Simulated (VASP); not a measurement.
Calculation: PBEsol GGA, VASP's PBE PAW potentials (set 64) (plane waves; VASP).

Gaps are without spin-orbit coupling.

```
Quantity                                               Result
---------------------------------------------  --------------
volume per atom                                18.26 Å^3/atom
band gap (over mesh and band path)                    1.44 eV
smallest direct gap (over mesh and band path)         2.45 eV
```

Question: Which relaxed crystal gives these values?
A) HgF, I4/mmm (139)
B) CaAlSiH, P3m1 (156)
C) Mg3Sb2, P-3m1 (164)
D) ZnCdSe2, P3m1 (156)

Answer: A, HgF, I4/mmm (139)
